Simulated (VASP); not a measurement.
A VASP 6.6.1 single-point calculation on LaP

INCAR

```
NELM = 120
GGA = PE
ENCUT = 520
LCHARG = .FALSE.
BMIX = 0.5
SIGMA = 0.02
ISMEAR = -1
NBANDS = 15
NSW = 0
EDIFF = 1E-7
PREC = Accurate
ISIF = 2
LASPH = .TRUE.
IBRION = -1
LREAL = .FALSE.
LWAVE = .FALSE.
```

KPOINTS

```
KPOINTS created by Atomic Simulation Environment
0
Gamma
6 6 6
0 0 0
```

POSCAR

```
La P
 1.0000000000000000
     0.0000000000000000    3.1505885351999998    3.5691521178999999
     3.1505885351999998    0.0000000000000000    3.5691521178999999
     3.1505885351999998    3.1505885351999998    0.0000000000000000
 La  P
   1   1
Cartesian
  0.0000000000000000  0.0000000000000000  0.0000000000000000
  1.5752942675999999  1.5752942675999999  1.7845760589499997
```

The recommended PBE PAW datasets give the neutral cell 16 valence electrons.

Command

```
mpirun -np 1 vasp_std
```

OSZICAR

```
N       E                     dE             d eps       ncg     rms          rms(c)
DAV:   1     0.140410526586E+03    0.14041E+03   -0.55536E+03   900   0.124E+03
DAV:   2     0.275677411577E+01   -0.13765E+03   -0.12609E+03  1175   0.192E+02
DAV:   3    -0.126725113108E+02   -0.15429E+02   -0.15192E+02  1313   0.106E+02
DAV:   4    -0.133816403512E+02   -0.70913E+00   -0.70615E+00  1689   0.172E+01
DAV:   5    -0.134007961542E+02   -0.19156E-01   -0.19143E-01  1263   0.275E+00    0.472E+00
DAV:   6    -0.125035220885E+02    0.89727E+00   -0.44813E+00  1553   0.884E+00    0.340E+00
DAV:   7    -0.124889958602E+02    0.14526E-01   -0.19384E-01  1640   0.404E+00    0.178E+00
DAV:   8    -0.125020114646E+02   -0.13016E-01   -0.67448E-02  1560   0.242E+00    0.389E-01
DAV:   9    -0.125034302869E+02   -0.14188E-02   -0.12242E-02  1729   0.118E+00    0.174E-01
DAV:  10    -0.125034970665E+02   -0.66780E-04   -0.93295E-04  1330   0.211E-01    0.981E-02
DAV:  11    -0.125035814778E+02   -0.84411E-04   -0.17345E-04  1292   0.112E-01    0.162E-02
DAV:  12    -0.125035822790E+02   -0.80116E-06   -0.10608E-05  1465   0.288E-02    0.485E-03
DAV:  13    -0.125035831553E+02   -0.87631E-06   -0.50003E-06  1572   0.170E-02    0.282E-03
DAV:  14    -0.125035831066E+02    0.48725E-07   -0.55212E-07  1455   0.719E-03
   1 F= -.12503583E+02 E0= -.12503583E+02  d E =-.139118E-12
```

Standard output (part)

```
POSCAR found type information on POSCAR LaP
 POSCAR found :  2 types and       2 ions
 LDA part: xc-table for (Slater+PW92), standard interpolation
 POSCAR, INCAR and KPOINTS ok, starting setup
 WAVECAR not read
 entering main loop
```

From OUTCAR

```
k-points           NKPTS =     30   k-points in BZ     NKDIM =     30   number of bands    NBANDS=     15

   NELECT =      16.0000    total number of electrons

   dimension x,y,z NGX =    36 NGY =   36 NGZ =   36
   dimension x,y,z NGXF=    72 NGYF=   72 NGZF=   72

  energy-cutoff  :      520.00
  volume of cell :       70.86
      direct lattice vectors                 reciprocal lattice vectors
     0.000000000  3.150588535  3.569152118    -0.158700508  0.158700508  0.140089294
     3.150588535  0.000000000  3.569152118     0.158700508 -0.158700508  0.140089294
     3.150588535  3.150588535  0.000000000     0.158700508  0.158700508 -0.140089294

 k-points in reciprocal lattice and weights: KPOINTS created by Atomic Simulation Env
   0.00000000  0.00000000  0.00000000       0.005
   0.16666667  0.00000000  0.00000000       0.037
   0.33333333 -0.00000000  0.00000000       0.037
   0.50000000 -0.00000000  0.00000000       0.019
   0.16666667  0.16666667  0.00000000       0.009
   0.33333333  0.16666667  0.00000000       0.037
   0.50000000  0.16666667  0.00000000       0.037
  -0.33333333  0.16666667  0.00000000       0.037
   ...

 E-fermi :   4.6029

 k-point     1 :       0.0000    0.0000    0.0000
  band No.  band energies     occupation
      1     -27.8477      2.00000
      2     -11.5197      2.00000
      3     -11.5159      2.00000
      4     -11.5159      2.00000
      5      -4.4686      2.00000
      6       2.6188      2.00000
      7       2.8136      2.00000
      8       2.8136      2.00000
      9       5.7326      0.00000
     10       6.5129      0.00000
     11       6.7847      0.00000
     12       6.8996      0.00000
     13       6.8996      0.00000
     14       7.0518      0.00000
     15       7.0747      0.00000

 k-point     2 :       0.1667    0.0000    0.0000
  band No.  band energies     occupation
      1     -27.8433      2.00000
      2     -11.6068      2.00000
      3     -11.5330      2.00000
      4     -11.5210      2.00000
      5      -4.3040      2.00000
      6       2.5278      2.00000
      7       2.8237      2.00000
      8       2.9444      2.00000
      9       6.1316      0.00000
     10       6.4062      0.00000
     11       6.8421      0.00000
     12       6.8456      0.00000
     13       6.9384      0.00000
     14       7.0167      0.00000
     15       7.0708      0.00000

 k-point     3 :       0.3333   -0.0000    0.0000
  band No.  band energies     occupation
      1     -27.8345      2.00000
      2     -11.7758      2.00000
      3     -11.5620      2.00000
      4     -11.5311      2.00000
      5      -4.0066      2.00000
      6       2.5580      2.00000
      7       2.9552      2.00000
      8       3.1982      2.00000
      9       6.4024      0.00000
     10       6.5746      0.00000
     11       6.7374      0.00000
     12       6.7939      0.00000
     13       6.9941      0.00000
     14       7.0006      0.00000
     15       7.0698      0.00000

 ...

  Total        0.5051078      0.5051078     -0.1182401      0.0000000      0.0000000      0.0000000
  in kB       11.4213179     11.4213179     -2.6736029      0.0000000      0.0000000      0.0000000
  external PRESSURE =       6.7230110 kB  Pullay stress =       0.0000000 kB

 POSITION                                       TOTAL-FORCE (eV/Angst)
 -----------------------------------------------------------------------------------
      0.00000      0.00000      0.00000         0.000000      0.000000      0.000000
      1.57529      1.57529      1.78458        -0.000000     -0.000000     -0.000000
 -----------------------------------------------------------------------------------
    total drift:                               -0.000000     -0.000000      0.000000

  FREE ENERGIE OF THE ION-ELECTRON SYSTEM (eV)
  ---------------------------------------------------
  free  energy   TOTEN  =       -12.5035831066 eV

  energy  without entropy=      -12.5035831066  energy(sigma->0) =      -12.50358311
```

It converged. Results: gap between bands v and c on the k mesh 1.20 eV; least direct gap on the k mesh 1.21 eV; pressure 0.7 GPa. Band v is the last that the valence electrons fill when counted band by band, and c is the next.

On sound settings PBE gives a gap of 1.20 eV on its mesh and a pressure of 0.7 GPa for the intended cell.

The run took about 30 s on one core of a shared host (Intel Xeon Platinum 8488C) and held 0.21 GiB at most.
